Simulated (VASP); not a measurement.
All values below come from PBE GGA with D3 dispersion (Becke-Johnson damping), VASP's PBE PAW potentials (set 64) (plane waves; VASP 6.6.1).

VASP ran on this input.

INCAR:
```
LVHAR = .TRUE.
LMAXMIX = 6   ! l cut-off of mixed one-centre charges
PREC = Normal
IVDW = 12   ! D3, Becke-Johnson
IDIPOL = 3
LDIPOL = .TRUE.
LASPH = .TRUE.   ! aspherical one-centre terms
GGA = PE   ! PBE
NELMIN = 4
EDIFF = 1E-6   ! SCF stop (eV)
LORBIT = 11   ! lm-projected
LWAVE = .FALSE.
NELM = 100   ! most electronic steps
SYSTEM = WSe2 on Sb
SYMPREC = 1E-4
ENCUT = 350   ! plane-wave cut-off (eV)
LREAL = Auto   ! projection in real space or not
DIPOL = 0.5 0.5 0.5
LCHARG = .FALSE.
ALGO = Normal   ! blocked Davidson
SIGMA = 0.1   ! width (eV)
ISMEAR = 1   ! Methfessel-Paxton
```

**POSCAR**
```
WSe2 on Sb
1
    8.6780640000     0.0000000000     0.0000000000
   -4.3390320000     7.5154240000     0.0000000000
    0.0000000000     0.0000000000    26.5067700000
Sb W Se
16 7 14
Direct
  0.9998704688   0.0012101938   0.2818660975
  0.1673072148   0.3335476915   0.3392713170
  0.3391098684   0.1717536865   0.4211429884
  0.0006600883   0.9885203007   0.4749877448
  0.0023288164   0.5000102431   0.2813985540
  0.1692170924   0.8345365566   0.3377827159
  0.3286796953   0.6662053784   0.4215645517
  0.9891178099   0.5008089128   0.4763370837
  0.4993442474   0.9990196888   0.2794857538
  0.6662803167   0.3307726964   0.3374958699
  0.8342079630   0.1636410796   0.4213816986
  0.5008452039   0.9997372581   0.4785064771
  0.4990410285   0.4991103913   0.2814508081
  0.6645782530   0.8338983252   0.3378304686
  0.8323246692   0.6652863197   0.4149536802
  0.5104430225   0.5105923872   0.4761504321
  0.4605368271   0.1581030665   0.6562717339
  0.6021888084   0.5866392753   0.6562096178
  0.7453761657   0.0157927272   0.6564955577
  0.8897552457   0.4455186108   0.6562936511
  0.0311836066   0.8735466602   0.6565330398
  0.1747264867   0.3016800392   0.6573648177
  0.3173998631   0.7303345041   0.6561317290
  0.4135930910   0.3493456609   0.7201679060
  0.4112793213   0.3474353391   0.5937412672
  0.5543989560   0.7772289515   0.7197494183
  0.5549752592   0.7770437709   0.5926180448
  0.6982649546   0.2063225398   0.7197938580
  0.7001316739   0.2080386352   0.5928546632
  0.8407326297   0.6348790752   0.7197352745
  0.8408488949   0.6356643368   0.5925356234
  0.9834722195   0.0628968912   0.7203773979
  0.9841004305   0.0654601458   0.5942905874
  0.1268713898   0.4930246839   0.7201484429
  0.1278732028   0.4914196896   0.5936441538
  0.2704197137   0.9205891608   0.7197532898
  0.2685155013   0.9203841265   0.5928806842
```

### KPOINTS
```
Automatic mesh
0
Gamma
3 3 1
0 0 0
```

POTCAR, in this order: Sb W Se (PBE.64 set). Program: vasp_std. Read from the step before: WAVECAR.

What VASP printed:

### OUTCAR
```
 ion  position               nearest neighbor table
   1  1.000  0.001  0.282-  14 2.92   2 2.92   6 2.93
   2  0.167  0.334  0.339-   1 2.92   5 2.93  13 2.93   3 3.32  11 3.32   7 3.32
   3  0.339  0.172  0.421-   4 2.92  12 2.93  16 2.93  10 3.31   2 3.32   6 3.36
   4  0.001  0.989  0.475-  15 2.90   3 2.92  11 2.93  33 3.25
   5  0.002  0.500  0.281-   6 2.92   2 2.93  10 2.93
   6  0.169  0.835  0.338-   9 2.92   5 2.92   1 2.93  15 3.25   7 3.32   3 3.36
   7  0.329  0.666  0.422-  16 2.92  12 2.93   8 2.94   6 3.32   2 3.32  14 3.36
   8  0.989  0.501  0.476-  15 2.91  11 2.93   7 2.94
   9  0.499  0.999  0.279-   6 2.92  14 2.93  10 2.93
  10  0.666  0.331  0.337-  13 2.93   9 2.93   5 2.93  15 3.25   3 3.31  11 3.36
  11  0.834  0.164  0.421-   8 2.93  12 2.93   4 2.93   2 3.32  14 3.32  10 3.36
  12  0.501  1.000  0.479-   7 2.93  11 2.93   3 2.93
  13  0.499  0.499  0.281-  14 2.93   2 2.93  10 2.93
  14  0.665  0.834  0.338-   1 2.92   9 2.93  13 2.93  15 3.25  11 3.32   7 3.36
  15  0.832  0.665  0.415-   4 2.90   8 2.91  16 2.91  10 3.25  14 3.25   6 3.25
  16  0.510  0.511  0.476-  15 2.91   7 2.92   3 2.93
  17  0.461  0.158  0.656-  25 2.52  36 2.53  28 2.53  37 2.53  29 2.54  24 2.54  19 3.27  23 3.27
                            18 3.28  21 3.28  22 3.29  20 3.29
  18  0.602  0.587  0.656-  25 2.52  27 2.53  24 2.53  30 2.54  26 2.54  31 2.54  22 3.27  23 3.28
                            17 3.28  20 3.28  19 3.28  21 3.28
  19  0.745  0.016  0.656-  33 2.51  28 2.53  26 2.53  29 2.54  32 2.54  27 2.54  17 3.27  23 3.28
                            21 3.28  18 3.28  22 3.29  20 3.29
  20  0.890  0.446  0.656-  35 2.52  29 2.53  30 2.53  34 2.53  28 2.54  31 2.54  23 3.27  21 3.28
                            22 3.28  18 3.28  19 3.29  17 3.29
  21  0.031  0.874  0.657-  33 2.52  30 2.53  32 2.53  37 2.53  36 2.54  31 2.54  22 3.28  19 3.28
                            20 3.28  17 3.28  18 3.28  23 3.29
  22  0.175  0.302  0.657-  33 2.52  24 2.53  34 2.53  35 2.53  32 2.53  25 2.53  18 3.27  21 3.28
                            20 3.28  23 3.28  19 3.29  17 3.29
  23  0.317  0.730  0.656-  35 2.52  26 2.53  36 2.53  37 2.53  27 2.53  34 2.54  20 3.27  17 3.27
                            19 3.28  18 3.28  22 3.28  21 3.29
  24  0.414  0.349  0.720-  22 2.53  18 2.53  17 2.54
  25  0.411  0.347  0.594-  17 2.52  18 2.52  22 2.53
  26  0.554  0.777  0.720-  23 2.53  19 2.53  18 2.54
  27  0.555  0.777  0.593-  23 2.53  18 2.53  19 2.54
  28  0.698  0.206  0.720-  19 2.53  17 2.53  20 2.54
  29  0.700  0.208  0.593-  20 2.53  17 2.54  19 2.54
  30  0.841  0.635  0.720-  21 2.53  20 2.53  18 2.54
  31  0.841  0.636  0.593-  18 2.54  21 2.54  20 2.54
  32  0.983  0.063  0.720-  22 2.53  21 2.53  19 2.54
...
```

### OSZICAR
```
       N       E                     dE             d eps       ncg     rms          rms(c)
DAV:   1    -0.216188792954E+03   -0.21619E+03   -0.11581E-03  2092   0.126E-01    0.439E-02
DAV:   2    -0.216188826089E+03   -0.33135E-04   -0.39885E-03  2108   0.219E-01    0.555E-02
DAV:   3    -0.216188500295E+03    0.32579E-03   -0.10030E-03  1988   0.100E-01    0.786E-03
DAV:   4    -0.216188501648E+03   -0.13531E-05   -0.36339E-05  1620   0.131E-02    0.450E-03
DAV:   5    -0.216188502168E+03   -0.52031E-06   -0.64203E-06  1476   0.562E-03
   1 F= -.23052349E+03 E0= -.23052371E+03  d E =0.645546E-03
```

OUTCAR:
```
------------------------ aborting loop because EDIFF is reached ----------------------------------------
 Edisp (eV)  -14.33499
  FORCE on cell =-STRESS in cart. coord.  units (eV):
  Direction    XX          YY          ZZ          XY          YZ          ZX
  --------------------------------------------------------------------------------------
  Total      -6.40479    -6.33745     4.23921     0.03280     0.29159    -0.22064
  in kB      -5.93585    -5.87343     3.92882     0.03040     0.27024    -0.20448
  external pressure =       -2.63 kB  Pullay stress =        0.00 kB
  volume of cell :     1728.75
      direct lattice vectors                 reciprocal lattice vectors
     8.678064000  0.000000000  0.000000000     0.115233075  0.066529846  0.000000000
    -4.339032000  7.515424000  0.000000000     0.000000000  0.133059692  0.000000000
     0.000000000  0.000000000 26.506770000     0.000000000  0.000000000  0.037726211
 POSITION                                       TOTAL-FORCE (eV/Angst)
 -----------------------------------------------------------------------------------
      8.67169      0.00910      7.47136         0.009408     -0.007815     -0.080739
      0.00463      2.50675      8.99299         0.015912      0.012658     -0.029786
      2.19757      1.29080     11.16314         0.043082     -0.014770     -0.017563
     -4.28349      7.42915     12.59039        -0.021154      0.037930     -0.018905
     -2.14935      3.75779      7.45897        -0.004736     -0.006920     -0.083071
     -2.15260      6.27190      8.95353         0.003186      0.009245     -0.025008
     -0.03838      5.00682     11.17431         0.004828      0.021233      0.006834
      6.41060      3.76379     12.62616         0.069570     -0.002220      0.017770
     -0.00144      7.50806      7.40826        -0.001428      0.000441     -0.039269
      4.34679      2.48590      8.94593        -0.000630     -0.011526     -0.026534
      6.52927      1.22983     11.16947        -0.031339     -0.014216      0.006034
      0.00847      7.51345     12.68366        -0.009381      0.002122     -0.002222
      2.16505      3.75103      7.46035         0.002664     -0.000789     -0.085467
      2.14894      6.26710      8.95479        -0.017500      0.011009     -0.025051
      4.33627      4.99991     10.99908         0.007407     -0.010448      0.023369
      2.21418      3.83732     12.62121        -0.034804     -0.055166      0.033563
      3.31055      1.18821     17.39564        -0.002209      0.006923      0.116492
      2.68039      4.40884     17.39400         0.049383      0.059230      0.096591
      6.39990      0.11869     17.40158        -0.044350     -0.009675      0.096085
      5.78823      3.34826     17.39622        -0.051310     -0.021814      0.105824
     -3.51973      6.56507     17.40257         0.025963     -0.049167      0.067532
      0.20729      2.26725     17.42462        -0.006221      0.011845      0.131356
     -0.41453      5.48877     17.39193         0.002025      0.016815      0.113613
      2.07337      2.62548     19.08933         0.042434     -0.046019      0.053755
      2.06158      2.61112     15.73816        -0.045323     -0.046840     -0.131008
      1.43869      5.84121     19.07823         0.024407     -0.012389      0.022136
      1.44449      5.83981     15.70839         0.003242      0.034159     -0.095016
      5.16435      1.55060     19.07941         0.042376      0.053102      0.036259
      5.17310      1.56350     15.71466        -0.006200     -0.020597     -0.078523
      4.54117      4.77139     19.07786        -0.005255      0.002304      0.038755
      4.53877      4.77729     15.70621         0.003185     -0.004368     -0.073159
      8.26172      0.47270     19.09488        -0.053786     -0.006504      0.066728
      8.25605      0.49196     15.75272        -0.007381      0.034401     -0.050764
     -1.03825      3.70529     19.08881        -0.002031      0.041792      0.034581
     -1.02259      3.69323     15.73559         0.061680     -0.035816     -0.122296
     -1.64775      6.91862     19.07833        -0.055643      0.009729      0.033637
     -1.66338      6.91708     15.71535        -0.010073      0.012127     -0.116533
 -----------------------------------------------------------------------------------
    total drift:                                0.020423     -0.007939     -0.054602
  FREE ENERGIE OF THE ION-ELECTRON SYSTEM (eV)
  ---------------------------------------------------
  free  energy   TOTEN  =      -230.5234932503 eV

  energy  without entropy=     -230.5241387965  energy(sigma->0) =     -230.52370843

 total charge

# of ion       s       p       d       tot
------------------------------------------
    1        1.218   1.150   0.021   2.390
    2        1.206   1.145   0.038   2.388
    3        1.208   1.140   0.037   2.385
    4        1.227   1.149   0.024   2.400
    5        1.218   1.150   0.021   2.389
    6        1.206   1.146   0.038   2.390
    7        1.208   1.141   0.037   2.386
    8        1.225   1.145   0.024   2.394
    9        1.219   1.149   0.021   2.389
   10        1.207   1.145   0.038   2.389
   11        1.208   1.140   0.037   2.385
   12        1.226   1.143   0.024   2.392
   13        1.218   1.150   0.021   2.389
   14        1.206   1.146   0.038   2.390
   15        1.206   1.155   0.042   2.402
   16        1.225   1.146   0.024   2.395
   17        0.538   0.625   4.210   5.373
   18        0.537   0.623   4.208   5.369
   19        0.538   0.624   4.209   5.371
   20        0.537   0.623   4.208   5.368
   21        0.538   0.623   4.209   5.370
   22        0.541   0.628   4.221   5.390
   23        0.539   0.626   4.212   5.377
   24        1.475   2.351   0.068   3.894
   25        1.480   2.355   0.075   3.910
   26        1.475   2.351   0.069   3.895
   27        1.477   2.347   0.070   3.894
   28        1.475   2.351   0.069   3.895
   29        1.478   2.348   0.071   3.897
   30        1.475   2.352   0.069   3.896
   31        1.477   2.343   0.070   3.890
   32        1.475   2.350   0.068   3.893
   33        1.483   2.358   0.077   3.918
   34        1.475   2.351   0.068   3.894
   35        1.480   2.355   0.074   3.909
   36        1.475   2.351   0.069   3.895
   37        1.478   2.349   0.071   3.898
--------------------------------------------------
tot         43.875  55.626  30.948 130.449
```
(Selected blocks of OUTCAR.)

This is a single-point run: its electronic steps converged, but the geometry is not fully relaxed, and forces of up to 0.15 eV/Å remain.

The cell is a stack of two materials strained onto one in-plane lattice.
